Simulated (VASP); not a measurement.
Method: PBE GGA, VASP's PBE PAW potentials (set 64) (plane waves; VASP).

The input files of a VASP run:

KPOINTS:
```
Automatic mesh
0
Gamma
8 8 5
0 0 0
```

### INCAR
```
LREAL  =  .FALSE.
NUPDOWN  =  5
NELM  =  100   ! most electronic steps
PREC  =  Accurate
EDIFF  =  1E-6   ! SCF stop (eV)
ENCUT  =  400
ISIF  =  2
GGA  =  PE   ! PBE
LCHARG  =  .FALSE.
ISMEAR  =  1
SIGMA  =  0.1   ! width (eV)
LASPH  =  .TRUE.   ! aspherical one-centre terms
ISPIN  =  2   ! spin-polarised
LMAXMIX  =  4   ! l cut-off of mixed one-centre charges
MAGMOM  =  2*3.6 2*0.0
SYSTEM  =  MnAs
ALGO  =  Normal
LWAVE  =  .FALSE.
LORBIT  =  10
```

**POSCAR**
```
MnAs
11.6280
  0.1631578947  -0.2825976952   0.0000000000
  0.1631578947   0.2825976952   0.0000000000
  0.0000000000   0.0000000000   0.5000000000
Mn As
2 2
direct
  0.0000000000   0.0000000000   0.5000000000
  0.0000000000   0.0000000000   0.0000000000
  0.3333330000   0.6666670000   0.2500000000
  0.6666670000   0.3333330000   0.7500000000
```

POTCAR, in this order: Mn_pv As (PBE.64 set). Program: vasp_std.

The resulting files:

File OSZICAR:
```
       N       E                     dE             d eps       ncg     rms          rms(c)
DAV:   1     0.285953673582E+03    0.28595E+03   -0.17492E+04  3528   0.121E+03
DAV:   2    -0.128646194077E+02   -0.29882E+03   -0.28863E+03  3180   0.361E+02
DAV:   3    -0.299742128657E+02   -0.17110E+02   -0.16560E+02  3676   0.918E+01
DAV:   4    -0.303620704918E+02   -0.38786E+00   -0.38595E+00  3422   0.130E+01
DAV:   5    -0.303671138541E+02   -0.50434E-02   -0.50408E-02  3546   0.176E+00    0.185E+01
DAV:   6    -0.331696397073E+02   -0.28025E+01   -0.45006E+01  3272   0.650E+01    0.264E+01
DAV:   7    -0.275168016208E+02    0.56528E+01   -0.19836E+01  3242   0.482E+01    0.477E+00
DAV:   8    -0.276787324763E+02   -0.16193E+00   -0.13725E+00  3278   0.600E+00    0.199E+00
DAV:   9    -0.276866530786E+02   -0.79206E-02   -0.11813E-01  3358   0.257E+00    0.109E+00
DAV:  10    -0.276830088886E+02    0.36442E-02   -0.18005E-02  3468   0.123E+00    0.503E-01
DAV:  11    -0.276837006844E+02   -0.69180E-03   -0.31024E-03  3340   0.469E-01    0.204E-01
DAV:  12    -0.276840211685E+02   -0.32048E-03   -0.68386E-04  3622   0.225E-01    0.602E-02
DAV:  13    -0.276840177214E+02    0.34470E-05   -0.95800E-05  3560   0.629E-02    0.417E-02
DAV:  14    -0.276840336054E+02   -0.15884E-04   -0.35467E-05  3460   0.467E-02    0.720E-03
DAV:  15    -0.276840321284E+02    0.14770E-05   -0.30787E-06  2886   0.122E-02    0.506E-03
DAV:  16    -0.276840312724E+02    0.85598E-06   -0.59842E-07  1718   0.725E-03
   1 F= -.27684031E+02 E0= -.27683484E+02  d E =-.164165E-02  mag=     5.0000
```

OUTCAR:
```
------------------------ aborting loop because EDIFF is reached ----------------------------------------
  FORCE on cell =-STRESS in cart. coord.  units (eV):
  Direction    XX          YY          ZZ          XY          YZ          ZX
  --------------------------------------------------------------------------------------
  Total       -6.2708430     -6.2708400     -7.2721981      0.0000000      0.0000000      0.0000000
  in kB     -138.5940970   -138.5940302   -160.7253964      0.0000000      0.0000000      0.0000000
  external PRESSURE =    -145.9711745 kB  Pullay stress =       0.0000000 kB
  volume of cell :       72.49
      direct lattice vectors                 reciprocal lattice vectors
     1.897200000 -3.286046000  0.000000000     0.263546279 -0.152158552  0.000000000
     1.897200000  3.286046000  0.000000000     0.263546279  0.152158552  0.000000000
     0.000000000  0.000000000  5.814000000     0.000000000  0.000000000  0.171998624
 POSITION                                       TOTAL-FORCE (eV/Angst)
 -----------------------------------------------------------------------------------
      0.00000      0.00000      2.90700         0.000000     -0.000000     -0.000000
      0.00000      0.00000      0.00000         0.000000     -0.000000     -0.000000
      1.89720      1.09535      1.45350         0.000000     -0.000000      0.000000
      1.89720     -1.09535      4.36050        -0.000000      0.000000     -0.000000
 -----------------------------------------------------------------------------------
    total drift:                                0.000000      0.000000      0.000000
  FREE ENERGIE OF THE ION-ELECTRON SYSTEM (eV)
  ---------------------------------------------------
  free  energy   TOTEN  =       -27.6840312724 eV

  energy  without entropy=      -27.6823896236  energy(sigma->0) =      -27.68348406

 total charge

# of ion       s       p       d       tot
------------------------------------------
    1        0.258   6.200   5.065  11.523
    2        0.258   6.200   5.065  11.523
    3        1.221   1.453   0.046   2.719
    4        1.221   1.453   0.046   2.719
--------------------------------------------------
tot          2.958  15.306  10.220  28.484

 magnetization (x)

# of ion       s       p       d       tot
------------------------------------------
    1        0.027   0.009   2.702   2.738
    2        0.027   0.009   2.702   2.738
    3       -0.003  -0.189   0.001  -0.191
    4       -0.003  -0.189   0.001  -0.191
--------------------------------------------------
tot          0.047  -0.360   5.405   5.092
```
(Selected blocks of OUTCAR.)

**OUTCAR**
```
 val. band max:        6.3647553026   @ k =   0.2500   0.0000   0.0000

 cond. band min:       5.5996077512   @ k =   0.2500   0.0000   0.0000


 Fermi energy:         5.5939544069

 spin component 1

 k-point     1 :       0.0000    0.0000    0.0000
  band No.  band energies     occupation
      1     -43.5310      1.00000
      2     -43.5310      1.00000
      3     -43.5241      1.00000
      4     -43.5241      1.00000
      5     -43.3176      1.00000
      6     -43.2419      1.00000
      7      -6.6198      1.00000
      8      -4.3716      1.00000
      9       0.1050      1.00000
     10       2.3364      1.00000
     11       2.3364      1.00000
     12       3.0957      1.00000
     13       3.5360      1.00000
     14       3.5360      1.00000
     15       3.7363      1.00000
     16       3.7363      1.00000
     17       4.5490      1.00000
     18       4.5490      1.00000
     19       5.7798     -0.01228
     20       6.5933     -0.00000
     21       6.5933     -0.00000
     22       7.4561     -0.00000
     23       8.7698      0.00000
     24       8.7698      0.00000
     25       9.8247      0.00000
     26      10.4314      0.00000

 k-point     2 :       0.1250    0.0000    0.0000
  band No.  band energies     occupation
      1     -43.5318      1.00000
      2     -43.5312      1.00000
      3     -43.5244      1.00000
      4     -43.5243      1.00000
      5     -43.3175      1.00000
      6     -43.2419      1.00000
      7      -6.4479      1.00000
      8      -4.3369      1.00000
      9       0.3205      1.00000
     10       2.2893      1.00000
     11       2.3811      1.00000
     12       3.0234      1.00000
     13       3.3821      1.00000
     14       3.4611      1.00000
     15       3.5746      1.00000
     16       3.7987      1.00000
     17       4.4721      1.00000
     18       4.5429      1.00000
     19       5.6093      0.37141
     20       5.7444     -0.02745
...
```

The moments were started parallel, and other spin orders were not tried in this run.

The compound is MnAs in the NiAs type structure. The cell was not relaxed at this level. The run is one of a series of settings (NUPDOWN = 5 against the base run), some of them coarse on purpose.
